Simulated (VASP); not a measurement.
VASP runs on Er (hcp) share one base input (PBE GGA, plane waves, VASP's PBE PAW potentials (set 64)) and change the settings named in each case.

KPOINTS:
```
Automatic mesh
0
Gamma
11 11 6
0 0 0
```

**INCAR**
```
NELM = 100   # most electronic steps
LMAXMIX = 6   # l cut-off of mixed one-centre charges
LASPH = .TRUE.
LWAVE = .FALSE.
SYSTEM = Er
LCHARG = .FALSE.
EDIFF = 1E-6
GGA = PE
ENCUT = 400   # plane-wave cut-off (eV)
ALGO = Normal
ISMEAR = 1
SIGMA = 0.1   # width (eV)
PREC = Accurate
ISIF = 2
LREAL = .FALSE.
```

### POSCAR
```
Er
1
    1.8131930000    -3.0636130000     0.0000000000
    1.8131930000     3.0636130000     0.0000000000
    0.0000000000     0.0000000000     5.4381770000
Er
2
Direct
  0.3333330000   0.6666670000   0.2500000000
  0.6941370000   0.3608030000   0.7500000000
```

POTCAR, in this order: Er_3 (PBE.64 set). Program: vasp_std.

| change | E(σ→0) (eV/atom) | pressure (GPa) | largest force (eV/Å) | −TS (eV) | electronic steps |
|---|---|---|---|---|---|
| base run | -4.4913 | 0.89 | 0.171 | 0.0021 | 11 |
| EDIFF = 1E-2 | -4.4857 | -2.93 | 0.183 | 0.0020 | 6 |
| EDIFF = 1E-3 | -4.4912 | 1.25 | 0.170 | 0.0021 | 8 |
| EDIFF = 1E-4 | -4.4913 | 0.90 | 0.170 | 0.0021 | 9 |
| EDIFF = 1E-5 | -4.4913 | 0.89 | 0.172 | 0.0021 | 10 |
| EDIFF = 1E-8 | -4.4913 | 0.88 | 0.171 | 0.0021 | 14 |
 The 4f electrons are frozen in the core of the lanthanide potential, so the 4f levels and their magnetism are missing.

Left out are runs that ran out of time, are held back, or changed the cell or the kind of run, fixed moments of cells without a moment, rows past the twelfth, gaps on odd meshes, pressures of charged cells and columns that move by less than the noise.

The compound is Er in the hcp structure. The cell was not relaxed at this level, it is distorted from the ideal structure.
